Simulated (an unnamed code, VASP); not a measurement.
AlPF2 in VASP and in the unnamed code

File INCAR:

```
ALGO = Normal
DIPOL = 0.5 0.5 0.501
EDIFF = 1E-7
ENCUT = 520
GGA = PE
IDIPOL = 3
ISIF = 2
ISMEAR = 0
IVDW = 12
LASPH = T
LCHARG = T
LDIPOL = T
LELF = T
LREAL = F
LVACPOTAV = T
LVHAR = T
LWAVE = F
NBANDS = 19
NELM = 100
PREC = Accurate
SIGMA = 0.1
```

File KPOINTS:

```
k-points
0
Gamma
  6 6 1
```

File POSCAR:

```
AlPF2
1.0
    3.7232400000      0.0000000000      0.0000000000
   -1.8616200000      3.2244204244      0.0000000000
    0.0000000000      0.0000000000     32.0000000000
Al P F
1 1 2
Direct
    0.3333333333      0.6666666667      0.5118750000
    0.6666666667      0.3333333333      0.4881250000
    0.3333333333      0.6666666667      0.5675000000
    0.6666666667      0.3333333333      0.4368750000
```

Input for the unnamed code:

```yaml
crystal:
  lattice:
    - [3.72324, 0.0, 0.0]
    - [-1.86162, 3.2244204244, 0.0]
    - [0.0, 0.0, 32.0]
  atoms:
    - { symbol: Al, position: [0.3333333333, 0.6666666667, 0.511875] }
    - { symbol: P, position: [0.6666666667, 0.3333333333, 0.488125] }
    - { symbol: F, position: [0.3333333333, 0.6666666667, 0.5675] }
    - { symbol: F, position: [0.6666666667, 0.3333333333, 0.436875] }
  periodic: [true, true, false]
basis:
  ecutwfc: 420
kpoints:
  mp_grid: { grid: [6, 6, 1] }
hamiltonian:
  xc: pbe
  dispersion: d3bj
scf:
  occupations: { method: gaussian, width: 0.1 }
output:
  forces: true
  stress: true
  eigenvalues: true
```

The cell was built by a generator and needn't be a form met in nature.

Alike in both runs: task single point; functional PBE; dispersion D3(BJ); k mesh 6 × 6 × 1; occupations gaussian, width 0.1 eV; no spin polarisation.

|  | VASP | unnamed code |
| --- | --- | --- |
| version | VASP 6.6.1 | unnamed code |
| potentials or method | VASP PAW PBE potentials, release 64 (Al, P, F) | scalar-relativistic, plane waves, PAW |
| plane-wave cutoff (eV) | 520 | 420 |
| valence electrons in the cell | 22 | 22 |

|  | VASP | unnamed code | unnamed code less VASP |
| --- | --- | --- | --- |
| gap on the k mesh at the Fermi level (eV) | 1.01 | 1.01 | +0.004 |
| least direct gap on the mesh (eV) | 1.01 | 1.01 | +0.004 |
| rms of the force components (eV/Å) | 1.187 | 1.225 | +0.0378 |

Atom by atom the forces differ by 0.048 eV/Å (rms over components). The functional is the same, so the differences come from potentials, cutoffs and numerics.

PBE gaps usually lie below the measured ones, often by a third to a half.

How long it took:

- unnamed code: 4.5 s of wall time on 1 thread of an Intel Xeon Platinum 8488C (Sapphire Rapids), started by `dft run input.yaml --threads 1 --pin off --max-ram 3072MiB --backend cpu --events-out ev --progress --plain --runs-dir out`.

Each time is that of a single run on a host shared with other jobs, which can slow it. A time includes anything else that the run computed. The unnamed code was a development build. These times show the scale of the cost.
